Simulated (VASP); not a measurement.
VASP ran on this input.

KPOINTS:
```
Automatic mesh
0
Gamma
8 8 7
0 0 0
```

**INCAR**
```
SYSTEM = HfB2
PREC = Accurate
ENCUT = 520
EDIFF = 1E-6
NELM = 100
ALGO = Normal
LREAL = .FALSE.
LASPH = .TRUE.
ISMEAR = 1
SIGMA = 0.1
GGA = PE
LMAXMIX = 6
LWAVE = .FALSE.
LCHARG = .FALSE.
ISIF = 2
IBRION = 2
NSW = 40
EDIFFG = 0.01
```

**POSCAR**
```
HfB2
1
    1.6014000000    -2.7737060000     0.0000000000
    1.6014000000     2.7737060000     0.0000000000
    0.0000000000     0.0000000000     3.5496000000
Hf B
1 2
Direct
  0.0284540043   0.0464804281   0.0000000000
  0.3333330000   0.6666670000   0.5000000000
  0.6666670000   0.3333330000   0.5000000000
```

POTCAR, in this order: Hf_pv B (PBE.64 set). Program: vasp_std.

Output of the run:

standard output:
```
 POSCAR found type information on POSCAR HfB
 POSCAR found :  2 types and       3 ions
 Reading from existing POTCAR
 Reading from existing POTCAR
 LDA part: xc-table for (Slater+PW92), standard interpolation
 POSCAR, INCAR and KPOINTS ok, starting setup
 WAVECAR not read
 entering main loop
       N       E                     dE             d eps       ncg     rms          rms(c)
DAV:   1     0.260256910488E+02    0.26026E+02   -0.83390E+03  3264   0.126E+03
DAV:   2    -0.268475414025E+02   -0.52873E+02   -0.49549E+02  3936   0.233E+02
DAV:   3    -0.285433430465E+02   -0.16958E+01   -0.16663E+01  4360   0.318E+01
DAV:   4    -0.285577454726E+02   -0.14402E-01   -0.14391E-01  3968   0.317E+00
DAV:   5    -0.285579147354E+02   -0.16926E-03   -0.16922E-03  4300   0.279E-01    0.480E+01
DAV:   6    -0.263244758837E+02    0.22334E+01   -0.53596E+00  4084   0.147E+01    0.355E+01
DAV:   7    -0.262846171958E+02    0.39859E-01   -0.15279E+00  4220   0.822E+00    0.118E+01
DAV:   8    -0.262353340194E+02    0.49283E-01   -0.37020E-01  4004   0.416E+00    0.161E+00
DAV:   9    -0.262316920152E+02    0.36420E-02   -0.27434E-02  3904   0.126E+00    0.274E-01
DAV:  10    -0.262316396162E+02    0.52399E-04   -0.77494E-04  4036   0.241E-01    0.313E-01
DAV:  11    -0.262316408422E+02   -0.12260E-05   -0.10781E-04  4036   0.803E-02    0.140E-01
DAV:  12    -0.262316369282E+02    0.39140E-05   -0.12009E-05  4132   0.285E-02    0.206E-02
DAV:  13    -0.262316370734E+02   -0.14527E-06   -0.45377E-07  2372   0.666E-03
   1 F= -.26231637E+02 E0= -.26231465E+02  d E =-.262316E+02
 curvature:   0.00 expect dE= 0.000E+00 dE for cont linesearch  0.000E+00
 trial: gam= 0.00000 g(F)=  0.160E+00 g(S)=  0.000E+00 ort = 0.000E+00 (trialstep = 0.100E+01)
 search vector abs. value=  0.160E+00
 bond charge predicted
       N       E                     dE             d eps       ncg     rms          rms(c)
DAV:   1    -0.262487966933E+02   -0.17160E-01   -0.18498E+01  3264   0.415E+01    0.305E+00
DAV:   2    -0.263256906185E+02   -0.76894E-01   -0.85554E-01  4052   0.861E+00    0.125E+00
DAV:   3    -0.263252696337E+02    0.42098E-03   -0.56637E-03  3976   0.771E-01    0.562E-01
DAV:   4    -0.263251377626E+02    0.13187E-03   -0.55676E-04  4172   0.195E-01    0.883E-02
DAV:   5    -0.263251356430E+02    0.21197E-05   -0.47416E-05  4016   0.599E-02    0.249E-02
DAV:   6    -0.263251345969E+02    0.10461E-05   -0.54019E-06  4184   0.217E-02    0.447E-03
DAV:   7    -0.263251345219E+02    0.75018E-07   -0.40736E-07  2420   0.546E-03
   2 F= -.26325135E+02 E0= -.26325004E+02  d E =-.934974E-01
 trial-energy change:   -0.093497  1 .order   -0.093697   -0.160215   -0.027179
 step:   1.2043(harm=  1.2043)  dis= 0.04191  next Energy=   -26.328110 (dE=-0.965E-01)
 bond charge predicted
       N       E                     dE             d eps       ncg     rms          rms(c)
DAV:   1    -0.263249545720E+02    0.18002E-03   -0.77131E-01  3272   0.851E+00    0.576E-01
DAV:   2    -0.263279570400E+02   -0.30025E-02   -0.33552E-02  4032   0.172E+00    0.253E-01
DAV:   3    -0.263279397165E+02    0.17324E-04   -0.23621E-04  3944   0.155E-01    0.995E-02
DAV:   4    -0.263279361015E+02    0.36149E-05   -0.17674E-05  4176   0.344E-02    0.164E-02
DAV:   5    -0.263279359586E+02    0.14297E-06   -0.16937E-06  3444   0.122E-02
   3 F= -.26327936E+02 E0= -.26327814E+02  d E =-.962989E-01
 curvature:  -0.60 expect dE=-0.175E-03 dE for cont linesearch -0.210E-06
 trial: gam= 0.00034 g(F)=  0.290E-03 g(S)=  0.000E+00 ort = 0.236E-03 (trialstep = 0.104E+01)
 search vector abs. value=  0.291E-03
 reached required accuracy - stopping structural energy minimisation
```

### OUTCAR
```
------------------------ aborting loop because EDIFF is reached ----------------------------------------
  FORCE on cell =-STRESS in cart. coord.  units (eV):
  Direction    XX          YY          ZZ          XY          YZ          ZX
  --------------------------------------------------------------------------------------
  Total       -2.5920965     -2.5667010     -2.3131331     -0.0127837      0.0000000      0.0000000
  in kB     -131.7019159   -130.4115935   -117.5280535     -0.6495268      0.0000000      0.0000000
  external PRESSURE =    -126.5471876 kB  Pullay stress =       0.0000000 kB
  volume of cell :       31.53
      direct lattice vectors                 reciprocal lattice vectors
     1.601400000 -2.773706000  0.000000000     0.312226802 -0.180264239  0.000000000
     1.601400000  2.773706000  0.000000000     0.312226802  0.180264239  0.000000000
     0.000000000  0.000000000  3.549600000     0.000000000  0.000000000  0.281721884
 POSITION                                       TOTAL-FORCE (eV/Angst)
 -----------------------------------------------------------------------------------
      0.04026      0.01678      0.00000        -0.004203     -0.001888      0.000000
      1.64331      0.94318      1.77480        -0.037020     -0.037309      0.000000
      1.63923     -0.90996      1.77480         0.041223      0.039197      0.000000
 -----------------------------------------------------------------------------------
    total drift:                               -0.000434     -0.000228     -0.000000
  FREE ENERGIE OF THE ION-ELECTRON SYSTEM (eV)
  ---------------------------------------------------
  free  energy   TOTEN  =       -26.3279359586 eV

  energy  without entropy=      -26.3275693494  energy(sigma->0) =      -26.32781376

 reached required accuracy - stopping structural energy minimisation
```
(Selected blocks of OUTCAR.)

Question: The run ends quietly. Is anything wrong with it?

Answer: The cause: EDIFFG is positive, so the stop tests the energy change and not the forces. The run ends without an error. Against the sound run, the energy per atom (σ→0) stays essentially unchanged; the pressure is nearly the same; the largest force goes up by 0.053 eV/Å. To mend it, set EDIFFG = -0.01.

The mended run (PBE GGA, plane waves, VASP's PBE PAW potentials (set 64)) converges, and its OSZICAR ends with
```
   7 F= -.26328092E+02 E0= -.26327959E+02  d E =-.380643E-04
```

The compound is HfB2 in the AlB2 type structure. In the starting cell atoms are displaced from their ideal sites.
